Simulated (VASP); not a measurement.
A convergence study with VASP on Sb (space group R-3m): a few settings are varied, all else stays as given below, so the limit is that of these other settings.

```yaml
crystal:
  lattice:
    - [3.97713, -2.16578, 0.00000]
    - [3.97713, 2.16578, 0.00000]
    - [2.79774, 0.00000, 3.56101]
  atoms:
    - { symbol: Sb, position: [0.23791, 0.23791, 0.23791] }
    - { symbol: Sb, position: [0.76650, 0.76650, 0.76650] }
```

Calculation: PBEsol GGA, VASP's PBE PAW potentials (set 64) (plane waves; VASP 6.6.1). The last row used: 300 eV cut-off, 15×15×15 Γ-centred mesh, first-order Methfessel-Paxton smearing of 0.010 eV, potentials Sb.

```json
[
 {"setting": "SIGMA = 1.0", "E (eV/atom)": "-4.5450", "pressure (GPa)": "-1.56", "largest force (eV/Å)": "0.029", "irreducible k-points": "344"},
 {"setting": "SIGMA = 0.5", "E (eV/atom)": "-4.5520", "pressure (GPa)": "-1.36", "largest force (eV/Å)": "0.099", "irreducible k-points": "344"},
 {"setting": "SIGMA = 0.3", "E (eV/atom)": "-4.5534", "pressure (GPa)": "-1.31", "largest force (eV/Å)": "0.106", "irreducible k-points": "344"},
 {"setting": "SIGMA = 0.2", "E (eV/atom)": "-4.5534", "pressure (GPa)": "[?]", "largest force (eV/Å)": "0.109", "irreducible k-points": "344"},
 {"setting": "SIGMA = 0.1", "E (eV/atom)": "-4.5534", "pressure (GPa)": "-1.29", "largest force (eV/Å)": "0.109", "irreducible k-points": "344"},
 {"setting": "SIGMA = 0.05", "E (eV/atom)": "-4.5534", "pressure (GPa)": "-1.29", "largest force (eV/Å)": "0.109", "irreducible k-points": "344"},
 {"setting": "SIGMA = 0.02", "E (eV/atom)": "-4.5534", "pressure (GPa)": "-1.29", "largest force (eV/Å)": "0.109", "irreducible k-points": "344"},
 {"setting": "SIGMA = 0.01", "E (eV/atom)": "-4.5534", "pressure (GPa)": "-1.29", "largest force (eV/Å)": "[?]", "irreducible k-points": "344"}
]
```

**Question.** Some entries are withheld; supply them.

**Answer.** 
- SIGMA = 0.2, pressure (GPa): -1.30
- SIGMA = 0.01, largest force (eV/Å): 0.108

Left out are rungs that failed or repeat a setting and relaxations that didn't move; long series are thinned to 24 rows.

The structure is a typed Sb crystal (space group no. 166). The cell was not relaxed at this level.
